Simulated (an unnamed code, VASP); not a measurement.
# In2SbAs in two plane-wave programs

Aim: how closely do two programs agree when they are given the same cell, functional and k mesh? The cell is generated by rule, not measured, and may not be a known phase. The cell is taken from a series of runs on this material, whose earlier steps may have relaxed, scaled, displaced or heated it; both programs get it as it stands.

Program: the unnamed code. Level of theory: plane waves, with VASP 6.6.1 beside it; PBEsol. Results are calculated unless marked as measured.

The structure was built from a prototype and need not be the compound's stable phase.

## Step 1: Set-up

The structure is tetragonal, space group P-4m2 (No. 115). The conventional cell has a = 4.456 Å, b = 4.456 Å, c = 6.313 Å, α = 90.00°, β = 90.00°, γ = 90.00°. As has 4 In at 2.67 Å nearest. Nearest to In lie 2 As at 2.67 Å and 2 Sb at 2.79 Å. Nearest to Sb lie 4 In at 2.79 Å. Farther neighbours are not listed.

## Step 2: unnamed code: relaxation of cell and atoms, PBEsol

The unnamed code runs on its PAW soft_1 files.

The relaxed volume is the usual yardstick between codes: in a stiff, nearly cubic crystal its relative difference is about their pressure difference at one cell divided by the bulk modulus.

input.yaml

```yaml
crystal:
  lattice:
    - [6.3023330825, 0.0, 0.0]
    - [0.0, 6.3023330825, 0.0]
    - [0.0, 0.0, 6.3126804191]
  atoms:
    - { symbol: As, position: [0.75, 0.25, 0.75] }
    - { symbol: As, position: [0.25, 0.75, 0.75] }
    - { symbol: In, position: [0.0, 0.0, -0.0167236916] }
    - { symbol: In, position: [0.5, 0.5, -0.0167236916] }
    - { symbol: In, position: [0.5, 0.0, 0.5167236916] }
    - { symbol: In, position: [0.0, 0.5, 0.5167236916] }
    - { symbol: Sb, position: [0.25, 0.25, 0.25] }
    - { symbol: Sb, position: [0.75, 0.75, 0.25] }
kpoints:
  mp_grid: { grid: [6, 6, 6] }
hamiltonian:
  xc: pbesol
  pseudopotentials: { kind: paw, paw: { folder: soft_1 }, xc_functional: pbe }
scf:
  occupations: { method: gaussian, width: 0.02 }
output:
  forces: true
  stress: true
  eigenvalues: true
relax:
  adjacent_minimum: "off"
  f_tol: 0.001
  max_steps: 60
  cell: { stress_tol: 0.01 }
```

On the command line:

```console
dft run input.yaml --threads 4 --pin off --max-ram 16384MiB --backend cpu --events-out ev --progress --plain --runs-dir out
```

Numbers of over 12 decimals in the logs are rounded to 6 here.

The log of the run:

```text
Engine: dft, aarch64-unknown-linux-gnu
Pseudopotentials: kind: paw
Pseudopotential: As, paw, valence charge 15, recommended cutoff 420 eV (normal), soft_1/As.paw
Pseudopotential: In, paw, valence charge 13, recommended cutoff 420 eV (normal), soft_1/In.paw
Pseudopotential: Sb, paw, valence charge 15, recommended cutoff 420 eV (normal), soft_1/Sb.paw
Functional definition: PBEsol
  exchange = pbesol_x
  correlation = pbesol_c
Crystal: 8 atoms, lattice volume = 250.736 Å³
Basis set: ecut = 420 eV, 4945 PW (Γ), exchange–correlation on 90×90×90 points (8 copies of the dense FFT grid, shifted against one another)
Bands: 68, of which v1, the nominal top of the filled ones, is band 56 counted from 1 (55 counted from 0)
Symmetry: 16 space group operations
Space group: P-4m2 (ITA 115), of the structure as read, at distance tolerance 6.3e-5 Å
k-points: 40 of 216 (time reversal used)
Non-local potential: As, projectors of the file, l = 0: 2, l = 1: 2, l = 2: 3, l = 3: 1
Non-local potential: In, projectors of the file, l = 0: 2, l = 1: 2, l = 2: 2, l = 3: 1
Non-local potential: Sb, projectors of the file, l = 0: 2, l = 1: 2, l = 2: 2, l = 3: 1
PAW form: soft (Blöchl's): semilocal exchange-correlation on the pseudo side does not see the compensation charge
PAW frozen core: As, regenerated for the run's functional, and the local potential with it (the file was generated under x = pbe(κ = 0.804, μ = 0.219515), c = pbe(β = 0.066725))
PAW frozen core: In, regenerated for the run's functional, and the local potential with it (the file was generated under x = pbe(κ = 0.804, μ = 0.219515), c = pbe(β = 0.066725))
PAW frozen core: Sb, regenerated for the run's functional, and the local potential with it (the file was generated under x = pbe(κ = 0.804, μ = 0.219515), c = pbe(β = 0.066725))
PAW one-centre angular grid: As, 590 points (default); XC on 64 Gauss nodes
PAW one-centre angular grid: In, 590 points (default); XC on 64 Gauss nodes
PAW one-centre angular grid: Sb, 590 points (default); XC on 64 Gauss nodes
Initial density: superposition of atomic densities (chi_scale 0.1, normalization cell, long waves kept (reshape's long-wave potential 0.01 eV rms))
Initial wavefunctions: pseudopotential atomic-orbital guess
Functional: x = pbesol(κ = 0.804, μ = 0.123457), c = pbesol(β = 0.046)
SCF iter   1: F=—  HF=-44545.506569 eV  |F-HF|=—  |Δ(HF+E_count)|=         —  Δρ=2.48e-2  dr2=1.37e0  ethr=3.10e-3  ⟨swp⟩=6.4  Hψ=11200  notcnv=0  defer=10
preconditioner: auto → Resta (q_TF=auto, 2.385 Å⁻¹)  ε∞=3.2  [insulator: Δε(μ)=0.319 eV  Ē_g=13.506 eV  σ=0.020 eV  W_gap=0.50  n_scr=56 (ndim 8)  ℏωp=19.9 eV  f_vac=0.015  D(μ)=0.53/eV (n_scr^D=0)  ε∞_Penn≈3.2]
SCF iter   2: F=—  HF=-44545.282513 eV  |F-HF|=—  |Δ(HF+E_count)|=   2.24e-1  Δρ=1.43e-2  dr2=4.65e-1  ethr=1.22e-3  ⟨swp⟩=2.0  Hψ=3380  notcnv=0  defer=258
preconditioner: auto → Kerker (q_TF=auto, 2.385 Å⁻¹)  [metal: Δε(μ)=0.000 eV  Ē_g=13.532 eV  σ=0.020 eV  W_gap=0.00  n_scr=56 (ndim 8)  ℏωp=19.9 eV  f_vac=0.028  D(μ)=0.52/eV (n_scr^D=0)]
SCF iter   3: F=—  HF=-44545.198853 eV  |F-HF|=—  |Δ(HF+E_count)|=   8.37e-2  Δρ=2.07e-3  dr2=2.23e-2  ethr=4.15e-4  ⟨swp⟩=3.0  Hψ=4836  notcnv=0  defer=259
SCF iter   4: F=—  HF=-44545.196735 eV  |F-HF|=—  |Δ(HF+E_count)|=   2.12e-3  Δρ=1.21e-3  dr2=1.11e-2  ethr=1.99e-5  ⟨swp⟩=2.0  Hψ=4922  notcnv=0  defer=259
SCF iter   5: F=—  HF=-44545.197321 eV  |F-HF|=—  |Δ(HF+E_count)|=   5.86e-4  Δρ=5.97e-4  dr2=2.62e-3  ethr=9.87e-6  ⟨swp⟩=2.0  Hψ=4906  notcnv=0  defer=259
SCF iter   6: F=—  HF=-44545.198039 eV  |F-HF|=—  |Δ(HF+E_count)|=   7.18e-4  Δρ=2.17e-4  dr2=2.89e-4  ethr=2.34e-6  ⟨swp⟩=2.9  Hψ=4036  notcnv=0  defer=259
SCF iter   7: F=—  HF=-44545.198202 eV  |F-HF|=—  |Δ(HF+E_count)|=   1.62e-4  Δρ=6.93e-5  dr2=3.58e-5  ethr=2.58e-7  ⟨swp⟩=2.0  Hψ=4702  notcnv=0  defer=259
SCF iter   8: F=—  HF=-44545.198170 eV  |F-HF|=—  |Δ(HF+E_count)|=   3.10e-5  Δρ=2.89e-5  dr2=8.00e-6  ethr=3.19e-8  ⟨swp⟩=2.9  Hψ=4067  notcnv=0  defer=259
SCF iter   9: F=—  HF=-44545.198172 eV  |F-HF|=—  |Δ(HF+E_count)|=   1.82e-6  Δρ=1.65e-5  dr2=2.34e-6  ethr=7.14e-9  ⟨swp⟩=2.0  Hψ=4306  notcnv=0  defer=259
SCF iter  10: F=—  HF=-44545.198173 eV  |F-HF|=—  |Δ(HF+E_count)|=   5.01e-7  Δρ=5.35e-6  dr2=2.35e-7  ethr=2.09e-9  ⟨swp⟩=2.0  Hψ=4302  notcnv=0  defer=259
[...]
SCF 1 converged in 11 iterations: F = -44545.198173 eV  dr2 = 1.49e-8
  greatest PAW one-centre occupation: 0.999 electrons in one spin orbital (limit 2), on the As atom at site 1 (counted from 0), in its partial waves of l = 2
[...]
preconditioner: auto → Kerker (q_TF=auto, 2.385 Å⁻¹)  [metal: Δε(μ)=0.000 eV  Ē_g=13.490 eV  σ=0.020 eV  W_gap=0.00  n_scr=56 (ndim 8)  ℏωp=19.9 eV  f_vac=0.093  D(μ)=0.52/eV (n_scr^D=0)]
[...]
preconditioner: auto → Resta (q_TF=auto, 2.385 Å⁻¹)  ε∞=3.2  [insulator: Δε(μ)=0.183 eV  Ē_g=13.490 eV  σ=0.020 eV  W_gap=0.50  n_scr=56 (ndim 8)  ℏωp=19.9 eV  f_vac=0.093  D(μ)=0.52/eV (n_scr^D=0)  ε∞_Penn≈3.2]
[...]
SCF iter   4: F=—  HF=-44545.198178 eV  |F-HF|=—  |Δ(HF+E_count)|=  5.68e-10  Δρ=5.07e-7  dr2=1.54e-9  ethr=8.36e-12  ⟨swp⟩=2.0  Hψ=4949  notcnv=0
SCF iter   5: F=—  HF=-44545.198178 eV  |F-HF|=—  |Δ(HF+E_count)|=  3.20e-10  Δρ=2.44e-7  dr2=2.07e-10  ethr=1.37e-12  ⟨swp⟩=2.0  Hψ=4958  notcnv=0
SCF iter   6: F=—  HF=-44545.198178 eV  |F-HF|=—  |Δ(HF+E_count)|=  1.46e-10  Δρ=6.63e-8  dr2=1.73e-11  ethr=1.00e-12  ⟨swp⟩=1.3  Hψ=2734  notcnv=0
SCF iter   7: F=-44545.198178 eV  HF=-44545.198178 eV  |F-HF|=0.00e0  |Δ(HF+E_count)|=  1.46e-11  Δρ=2.05e-8  dr2=1.38e-12  ethr=1.00e-12  ⟨swp⟩=6.0  Hψ=11288  notcnv=0
SCF 3 converged in 7 iterations: F = -44545.198178 eV  dr2 = 1.38e-12
relax step   3: F+E_penalty+E_count = -44545.19817819 eV  Δ(F+E_penalty+E_count) = -5.351e-6 eV  max|allowed force component| = 3.761e-4 eV/Å  Δτ_max = 0.0001 Å  P = -0.000 GPa  Ω = 250.698 Å³  energy of the carried Pulay correction = +3.904e-6 eV  (7 SCF iters, accepted)
Initial wavefunctions: pseudopotential atomic-orbital guess (no wavefunctions were taken with the density)
iter 1 solved again at ethr=6.66e-8 eV; its pass at ethr=3.10e-3 eV (dr2=7.46e-5 eV) is discarded
SCF iter   1: F=—  HF=-44545.198215 eV  |F-HF|=—  |Δ(HF+E_count)|=         —  Δρ=6.31e-7  dr2=5.20e-10  ethr=6.66e-8  ⟨swp⟩=4.3  Hψ=19893  notcnv=0
eigensolver tolerance schedule: the retry pair's looser diagonalisation over-reported the residual by 143455.43 of it (diagonalisation noise at an unbounded share of the residual, at the tolerance the schedule requests for it); recorded, not acted on — ethr = c·dr2/N_el stays at c = 1.0e-1
SCF iter   2: F=—  HF=-44545.198176 eV  |F-HF|=—  |Δ(HF+E_count)|=   3.87e-5  Δρ=3.87e-7  dr2=2.26e-10  ethr=1.00e-12  ⟨swp⟩=3.5  Hψ=7354  notcnv=0
SCF iter   3: F=—  HF=-44545.198176 eV  |F-HF|=—  |Δ(HF+E_count)|=  1.31e-10  Δρ=2.42e-7  dr2=8.09e-11  ethr=1.00e-12  ⟨swp⟩=1.0  Hψ=2720  notcnv=0
SCF iter   4: F=—  HF=-44545.198176 eV  |F-HF|=—  |Δ(HF+E_count)|=  7.28e-11  Δρ=9.07e-8  dr2=1.07e-11  ethr=1.00e-12  ⟨swp⟩=1.0  Hψ=2720  notcnv=0
SCF iter   5: F=-44545.198176 eV  HF=-44545.198176 eV  |F-HF|=0.00e0  |Δ(HF+E_count)|=    0.00e0  Δρ=4.76e-8  dr2=2.83e-12  ethr=1.00e-12  ⟨swp⟩=5.8  Hψ=11281  notcnv=0
SCF 4 converged in 5 iterations: F = -44545.198176 eV  dr2 = 2.83e-12
relax step   4: F+E_penalty+E_count = -44545.19817601 eV  Δ(F+E_penalty+E_count) = +2.182e-6 eV  max|allowed force component| = 3.760e-4 eV/Å  Δτ_max = 0.0000 Å  P = -0.000 GPa  Ω = 250.698 Å³  stress off target by 3.55e-4 GPa  SCF on the basis re-selected at this cell (its energy is not comparable with the rows above)  (5 SCF iters)
basis re-selected at this cell: Δ(F+E_penalty+E_count) = +2.182e-6 eV, ΔP = -0.000 GPa vs the last step (what re-selecting the basis moved, of the pressure what is left beyond the Pulay correction that the steps carried, after the strain that the cell walked since its last selection, with what the two solves' SCF thresholds leave and, on support functions, any second-order correction that the steps lacked; it is no m [...]
SCF converged after 5 iterations
Free energy (F): -44545.198176 eV
Harris-Foulkes:  -44545.198176 eV  (|F-HF|=0.00e0)
Internal energy: -44545.198072 eV  (E = F + TS)
E sigma→0 (E₀):  -44545.198124 eV
Entropy (-TS):   -0.000104 eV (-0.013 meV/atom)
Fermi energy:    7.278795 eV
--- Per-component energies (eV) ---
  E_band       = -1184.688026
  E_kinetic    = 1398.060656
  E_local      = -13363.811898  (includes V_loc(G=0)·N_el)
  E_nonlocal   = 1315.209042
  E_hartree    = 6105.069560
  E_xc         = -900.801535
  E_vxc        = -684.798420  (∫ρ·V_xc dr)
  E_paw        = -29434.955884  (= ΣΔE_a)
  E_vpaw       = -2059.487278  (= ΣTr[D̂ρ^β])
  E_aug_tail   = 0.000808  (compensation charges beyond the density's cutoff)
  E_ewald      = -9667.509005
  E_core_change = 3.540185  (= ΣΔE_core)
  E_smearing   = -0.000104  (= −TS)
  E_closure    = -0.000000  (closes the sum)
  Σ components = -44545.198176   (vs F -44545.198176, Δ=0.00e0)
--- Forces (eV/Å), atoms counted from 1 ---
  atom   1  As     0.00000000     0.00000000    -0.00000000
  atom   2  As     0.00000000     0.00000000    -0.00000000
  atom   3  In    -0.00000000     0.00000000    -0.00037596
  atom   4  In    -0.00000000    -0.00000000    -0.00037596
  atom   5  In    -0.00000000    -0.00000000     0.00037596
  atom   6  In    -0.00000000    -0.00000000     0.00037596
  atom   7  Sb     0.00000000     0.00000000     0.00000000
  atom   8  Sb     0.00000000     0.00000000     0.00000000
  max |Σ_I F_I| component: 1.53e-16 eV/Å
--- Stress (GPa, compression-positive) ---
       -0.000355      -0.000000       0.000000
       -0.000000      -0.000355      -0.000000
        0.000000      -0.000000      -0.000024
  P = ⅓ Tr σ = -0.0002 GPa (-0.002 kbar)
--- Band table (eV; the first three rows and the last of 40) ---
  k-point 0: bands = [... 52 lower, 5.1223, 6.6922, 7.2023, 7.2788, 7.2788, 8.4593, 8.7120, 8.7610, ... 8 higher]
  k-point 1: bands = [... 52 lower, 5.0128, 5.7573, 7.0238, 7.0238, 8.0211, 8.7943, 8.9287, 9.0485, ... 8 higher]
  k-point 2: bands = [... 52 lower, 5.2573, 5.2573, 6.5119, 6.5119, 8.5596, 9.2402, 9.3615, 9.9657, ... 8 higher]
  k-point 39: bands = [... 52 lower, 6.2495, 6.2495, 6.6486, 6.6486, 7.4614, 7.4614, 8.2107, 8.2107, ... 8 higher]
--- Relaxed structure (3 steps of the walk, 2 accepted, 1 SCFs on fresh bases) ---
  F+E_penalty+E_count = -44545.19817601 eV   max|allowed force component| = 3.760e-4 eV/Å   (the final SCF, on the basis selected at the relaxed cell)
  cell:  # Å, volume = 250.6981 Å³
    - [6.302004, 0, 0]
    - [0, 6.302004, 0]
    - [0, 0, 6.312387]
  atoms:
    - { symbol: As, position: [0.750000, 0.25, 0.75] }
    - { symbol: As, position: [0.25, 0.750000, 0.75] }
    - { symbol: In, position: [0, 0, -0.016745] }
    - { symbol: In, position: [0.5, 0.5, -0.016745] }
    - { symbol: In, position: [0.5, 0, 0.516745] }
    - { symbol: In, position: [0, 0.5, 0.516745] }
    - { symbol: Sb, position: [0.25, 0.25, 0.25] }
    - { symbol: Sb, position: [0.750000, 0.750000, 0.25] }
```

Elapsed: 82 s, on 4 threads of Arm Neoverse V1, shared host; peak memory 0.99 GiB.

(Continued in part 2 of 2.)

[Lines on the potential files, build, host, timing and source positions are cut from VASP's logs without a mark.]

[Logs are printed without paths, hosts, clocks, repeated set-up lines and the standing remarks that a program may print on its own settings, such as how far it seeks lower states.]

[Hosts, paths, dates, database ids (printed as entryN), source tags and the programs' standing remarks are cut or masked in the printed files.]

[VASP runs that did not converge can be left out without a line of their own.]
